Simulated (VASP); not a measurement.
OSZICAR of a VASP run on SnS2 (1T layered):

File OSZICAR:
```
       N       E                     dE             d eps       ncg     rms          rms(c)
DAV:   1     0.183504480579E+03    0.18350E+03   -0.11051E+04  1190   0.148E+03
DAV:   2     0.469910568312E+01   -0.17881E+03   -0.17637E+03  1379   0.356E+02
DAV:   3    -0.132088494761E+02   -0.17908E+02   -0.17833E+02  1488   0.115E+02
DAV:   4    -0.137202240174E+02   -0.51137E+00   -0.51101E+00  1573   0.217E+01
DAV:   5    -0.137355968165E+02   -0.15373E-01   -0.15372E-01  1800   0.338E+00    0.813E+00
DAV:   6    -0.132424876269E+02    0.49311E+00   -0.12278E+00  1783   0.124E+01    0.598E+00
DAV:   7    -0.132201162872E+02    0.22371E-01   -0.28746E-01  1586   0.369E+00    0.196E+00
DAV:   8    -0.132195924131E+02    0.52387E-03   -0.27013E-02  1590   0.176E+00    0.616E-01
DAV:   9    -0.132200790035E+02   -0.48659E-03   -0.24696E-03  1573   0.417E-01    0.144E-01
DAV:  10    -0.132200832343E+02   -0.42308E-05   -0.30741E-04  1738   0.148E-01    0.758E-02
DAV:  11    -0.132201438910E+02   -0.60657E-04   -0.91221E-05  1395   0.626E-02    0.241E-02
DAV:  12    -0.132201430346E+02    0.85644E-06   -0.36347E-06  1763   0.145E-02    0.163E-02
DAV:  13    -0.132201453171E+02   -0.22825E-05   -0.48344E-06  1312   0.160E-02    0.558E-03
DAV:  14    -0.132201452990E+02    0.18061E-07   -0.21348E-07  1667   0.312E-03
   1 F= -.13220145E+02 E0= -.13220145E+02  d E =0.000000E+00
```

Problem. Which electronic solver shows in the log?

Solution. It is blocked Davidson (ALGO = Normal, or the opening steps of other solvers). The INCAR had ALGO = Normal.

Problem. Can the final energy be trusted as converged?

Solution. The run converged. It stopped with EDIFF = 1E-7, NELM = 100 (PBE GGA, plane waves, VASP's PBE PAW potentials (set 64)). Without a dispersion term in the relaxation, distances and binding between the weakly bound layers, chains or molecules are unreliable, and so is what depends on them.

The compound is SnS2 in the 1T layered structure. It was relaxed first, which changed the volume by +14 %.
